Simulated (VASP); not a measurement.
Output of a VASP run:

**OSZICAR**
```
       N       E                     dE             d eps       ncg     rms          rms(c)
DAV:   1    -0.558919872663E+02   -0.55892E+02   -0.42185E-04  4472   0.185E-01    0.542E-02
DAV:   2    -0.558920288091E+02   -0.41543E-04   -0.16776E-03  4986   0.386E-01    0.778E-02
DAV:   3    -0.558918380893E+02    0.19072E-03   -0.41115E-04  4868   0.193E-01    0.105E-02
DAV:   4    -0.558918378543E+02    0.23500E-06   -0.11313E-05  3878   0.156E-02    0.149E-03
DAV:   5    -0.558918379669E+02   -0.11255E-06   -0.64738E-07  2272   0.339E-03
   1 F= -.55891838E+02 E0= -.55893735E+02  d E =0.569018E-02
```

OUTCAR:
```
------------------------ aborting loop because EDIFF is reached ----------------------------------------
  FORCE on cell =-STRESS in cart. coord.  units (eV):
  Direction    XX          YY          ZZ          XY          YZ          ZX
  --------------------------------------------------------------------------------------
  Total       -3.2303296     -6.2934959     -0.3803907      0.0000000      0.0000000     -0.5147468
  in kB       -8.0126415    -15.6106446     -0.9435366      0.0000000      0.0000000     -1.2767991
  external PRESSURE =      -8.1889409 kB  Pullay stress =       0.0000000 kB
  volume of cell :      645.92
      direct lattice vectors                 reciprocal lattice vectors
     7.197189783  0.000000000  0.000000000     0.138943119  0.000000000  0.000000000
     0.000000000  2.938240887  0.000000000     0.000000000  0.340339693  0.000000000
     0.000000000  0.000000000 30.544382394     0.000000000  0.000000000  0.032739244
 POSITION                                       TOTAL-FORCE (eV/Angst)
 -----------------------------------------------------------------------------------
      4.93698      0.73456      8.25344         0.007981     -0.000000     -0.005758
      0.09490      2.20368      8.85370         0.002909     -0.000000      0.008888
      2.39073      0.73456      9.60531         0.022261     -0.000000      0.001018
      4.70935      2.20368     10.68079         0.007230     -0.000000     -0.000023
      7.17352      0.73456     11.43765        -0.003595     -0.000000     -0.005014
      2.34731      2.20368     12.28574        -0.005143     -0.000000      0.007950
      4.78323      0.73456     13.16931        -0.000357     -0.000000     -0.010281
      7.19517      2.20368     14.00201        -0.000313     -0.000000     -0.005567
      2.39724      0.73456     14.84177        -0.004614     -0.000000      0.017211
      4.79995      2.20368     15.70261         0.004614     -0.000000     -0.017211
      0.00202      0.73456     16.54237         0.000313     -0.000000      0.005567
      2.41396      2.20368     17.37507         0.000357     -0.000000      0.010281
      4.84988      0.73456     18.25865         0.005143     -0.000000     -0.007950
      0.02367      2.20368     19.10674         0.003595      0.000000      0.005014
      2.48784      0.73456     19.86359        -0.007230     -0.000000      0.000023
      4.80646      2.20368     20.93907        -0.022261     -0.000000     -0.001018
      7.10229      0.73456     21.69068        -0.002909      0.000000     -0.008888
      2.26021      2.20368     22.29094        -0.007981     -0.000000      0.005758
 -----------------------------------------------------------------------------------
    total drift:                                0.000000      0.000000     -0.000000
  FREE ENERGIE OF THE ION-ELECTRON SYSTEM (eV)
  ---------------------------------------------------
  free  energy   TOTEN  =       -55.8918379669 eV

  energy  without entropy=      -55.8975281441  energy(sigma->0) =      -55.89373469

 total charge

# of ion       s       p       d       tot
------------------------------------------
    1        0.569   0.212   8.790   9.571
    2        0.553   0.251   8.770   9.574
    3        0.538   0.268   8.759   9.565
    4        0.525   0.318   8.765   9.608
    5        0.517   0.295   8.769   9.581
    6        0.520   0.302   8.768   9.590
    7        0.521   0.319   8.760   9.601
    8        0.521   0.316   8.761   9.597
    9        0.526   0.319   8.756   9.601
   10        0.526   0.319   8.756   9.601
   11        0.521   0.316   8.761   9.597
   12        0.521   0.319   8.760   9.601
   13        0.520   0.302   8.768   9.590
   14        0.517   0.295   8.769   9.581
   15        0.525   0.318   8.765   9.608
   16        0.538   0.268   8.759   9.565
   17        0.553   0.251   8.770   9.574
   18        0.569   0.212   8.790   9.571
--------------------------------------------------
tot          9.578   5.202 157.795 172.575
```
(Selected blocks of OUTCAR.)

**POSCAR**
```
Au(211) slab
1
    7.1971897833     0.0000000000     0.0000000000
    0.0000000000     2.9382408867     0.0000000000
    0.0000000000     0.0000000000    30.5443823940
Au
18
Direct
  0.6859593912   0.2500000000   0.2702114803
  0.0131862080   0.7500000000   0.2898635775
  0.3321754139   0.2500000000   0.3144707211
  0.6543323726   0.7500000000   0.3496811448
  0.9967111607   0.2500000000   0.3744598871
  0.3261429145   0.7500000000   0.4022257564
  0.6645969321   0.2500000000   0.4311533942
  0.9997192456   0.7500000000   0.4584151470
  0.3330797823   0.2500000000   0.4859084119
  0.6669202177   0.7500000000   0.5140915881
  0.0002807544   0.2500000000   0.5415848530
  0.3354030679   0.7500000000   0.5688466058
  0.6738570855   0.2500000000   0.5977742436
  0.0032888393   0.7500000000   0.6255401129
  0.3456676274   0.2500000000   0.6503188552
  0.6678245861   0.7500000000   0.6855292789
  0.9868137920   0.2500000000   0.7101364225
  0.3140406088   0.7500000000   0.7297885197
```

Q: Write an INCAR and KPOINTS that could have produced this output.

A: One answer among several that fit: the input of the run itself, PBE GGA, plane waves, VASP's PBE PAW potentials (set 64).

KPOINTS:
```
Automatic mesh
0
Gamma
4 9 1
0 0 0
```

**INCAR**
```
DIPOL  =  0.5 0.5 0.5
SYSTEM  =  Au(211) slab
GGA  =  PE   # PBE
LORBIT  =  11
LREAL  =  Auto   # projection in real space or not
SIGMA  =  0.1   # width (eV)
LDIPOL  =  .TRUE.
EDIFF  =  1E-6   # SCF stop (eV)
IDIPOL  =  3
NELMIN  =  4
LMAXMIX  =  6   # l cut-off of mixed one-centre charges
NELM  =  100   # most electronic steps
LCHARG  =  .FALSE.
LVHAR  =  .TRUE.
LASPH  =  .TRUE.   # aspherical one-centre terms
LWAVE  =  .FALSE.
ENCUT  =  400
ISMEAR  =  1
PREC  =  Normal
ALGO  =  Normal   # blocked Davidson
```

POTCAR, in this order: Au (PBE.64 set). Program: vasp_std. Read from the step before: WAVECAR.

The cell is a thin slab with vacuum, built from Au (fcc): (211) face.
